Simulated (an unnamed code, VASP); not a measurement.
# CdInI3: VASP beside the unnamed code

```
Cd In I
1.0
     5.60891    0.00000    0.00000
     0.00000    5.60891    0.00000
     0.00000    0.00000    5.60891
Cd In I
1 1 3
Cartesian
  2.8045 2.8045 2.8045
  0.0000 0.0000 0.0000
  2.8045 0.0000 0.0000
  0.0000 2.8045 0.0000
  0.0000 0.0000 2.8045
```

Alike in both runs: task relaxation of cell and atoms; functional PBE; k mesh 4 × 4 × 4; occupations gaussian, width 0.1 eV; no spin polarisation.

```csv
,VASP,unnamed code
version,VASP 6.6.1,unnamed code
potentials or method,"VASP PAW PBE potentials, release 64 (Cd, In_d, I)","scalar-relativistic, plane waves, PAW"
plane-wave cutoff (eV),600,420
valence electrons in the cell,46,84
```

```csv
,VASP,unnamed code,unnamed code less VASP
"gap on the k mesh at the Fermi level, each at its own relaxed structure (eV)",none,none,-
relaxed volume (Å³/atom),42.54,41.88,-0.655
relaxed cell length with the largest relative difference (Å),5.969,5.938,-0.0308
energy change over the relaxation (meV/atom),-101,-101,-0.3
```

A gap of «none» marks a metal or a gap that the smearing closes. The two sets of potentials don't hold the same shells in valence.

Caveats: the volume moved by over 15 % (VASP). Spin-orbit coupling is left out, which matters for the levels of I.

Time and hardware:

|  | VASP | unnamed code |
| --- | --- | --- |
| wall time | not given | 48 s |
| run on | 1 core | 1 thread |
| processor | Intel Xeon Platinum 8259CL (Skylake/Cascade Lake) | Arm Neoverse N1 |
| launch command | `mpirun -np 1 vasp_std > vasp.out` | `dft run input.yaml --threads 1 --pin off --max-ram 2048MiB --backend cpu --events-out ev --progress --plain --runs-dir out` |

Each run was timed once on a host shared with other jobs, which can slow it. The unnamed code's time covers its whole relaxation, of 4 steps. The unnamed code was a development build. These times show the scale of the cost.
